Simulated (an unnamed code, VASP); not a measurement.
CdCu3Mo: VASP beside the unnamed code

File INCAR:

```
PREC     = Accurate       # precision mode
ENCUT    = 600            # plane-wave cutoff, eV
EDIFF    = 1E-7           # SCF threshold, eV
ISMEAR   = 0              # smearing method
SIGMA    = 0.2            # smearing width, eV
LREAL    = False          # projectors in reciprocal space
LASPH    = True           # aspherical terms in the spheres
NELM     = 100            # most SCF steps
ALGO     = Normal         # electronic algorithm
ISIF     = 3              # what is computed and relaxed
LWAVE    = False          # write WAVECAR
LCHARG   = False          # write CHGCAR
GGA      = PE             # functional
IBRION   = 2              # ionic algorithm
NSW      = 36             # ionic steps
EDIFFG   = -0.08          # ionic threshold
```

Contents of KPOINTS:

```
Automatic mesh
0
Gamma
  4 4 4
```

File POSCAR:

```
CdCu3Mo
1.0
    4.7808180500      0.0000000000      0.0000000000
   -2.3904090300      4.1403098800      0.0000000000
    0.0000000000      0.0000000000      4.4592496100
Cd Cu Mo
1 3 1
Direct
    0.0000000000      0.0000000000      0.0000000000
    0.5000000000      0.0000000000      0.5000000000
    0.0000000000      0.5000000000      0.5000000000
    0.5000000000      0.5000000000      0.5000000000
    0.0000000000      0.0000000000      0.5000000000
```

Input for the unnamed code:

```yaml
crystal:
  lattice:
    - [4.78081805, 0.0, 0.0]
    - [-2.39040903, 4.14030988, 0.0]
    - [0.0, 0.0, 4.45924961]
  atoms:
    - { symbol: Cd, position: [0.0, 0.0, 0.0] }
    - { symbol: Cu, position: [0.5, 0.0, 0.5] }
    - { symbol: Cu, position: [0.0, 0.5, 0.5] }
    - { symbol: Cu, position: [0.5, 0.5, 0.5] }
    - { symbol: Mo, position: [0.0, 0.0, 0.5] }
basis:
  ecutwfc: 420
kpoints:
  mp_grid: { grid: [4, 4, 4] }
hamiltonian:
  xc: pbe
scf:
  occupations: { method: gaussian, width: 0.2 }
  lower_state_search: "off"
output:
  forces: true
  stress: true
  eigenvalues: true
relax:
  adjacent_minimum: "off"
  f_tol: 0.08
  max_steps: 16
  cell: { stress_tol: 0.8 }
```

Alike in both runs: task relaxation of cell and atoms; functional PBE; k mesh 4 × 4 × 4; occupations gaussian, width 0.2 eV; no spin polarisation.

```csv
,VASP,unnamed code
version,VASP 6.6.1,unnamed code
potentials or method,"VASP PAW PBE potentials, release 64 (Cd, Cu, Mo_sv)","scalar-relativistic, plane waves, PAW"
plane-wave cutoff (eV),600,420
valence electrons in the cell,59,91
```

The unnamed code gave:

- gap on the k mesh at the Fermi level, each at its own relaxed structure (eV): none
- relaxed volume (Å³/atom): 23.45
- relaxed cell length with the largest relative difference (Å): 4.969
- energy change over the relaxation (meV/atom): -595

Task: What did VASP give for the same quantities?

Result: gap on the k mesh at the Fermi level, each at its own relaxed structure (eV): none; relaxed volume (Å³/atom): 23.51; relaxed cell length with the largest relative difference (Å): 4.977; energy change over the relaxation (meV/atom): -622.

A gap of «none» marks a metal or a gap that the smearing closes. The two sets of potentials don't hold the same shells in valence.

Caveats: the k mesh is coarse (spacing up to 0.38 Å⁻¹), so the values aren't converged; the volume moved by over 15 % (VASP).

Run times:

|  | VASP | unnamed code |
| --- | --- | --- |
| wall time | not given | 116 s |
| run on | 1 core | 1 thread |
| processor | Intel Xeon 6975P-C (Granite Rapids) | Intel Xeon at 2.5 GHz (Skylake/Cascade Lake) |
| launch command | `mpirun -np 1 vasp_std > vasp.out` | `dft run input.yaml --threads 1 --pin off --max-ram 2560MiB --backend cpu --events-out ev --progress --plain --runs-dir out` |

Each run was timed once on a shared host, so it is rough. The unnamed code's time covers its whole relaxation, of 9 steps. The unnamed code was a development build. These times show the scale of the cost.
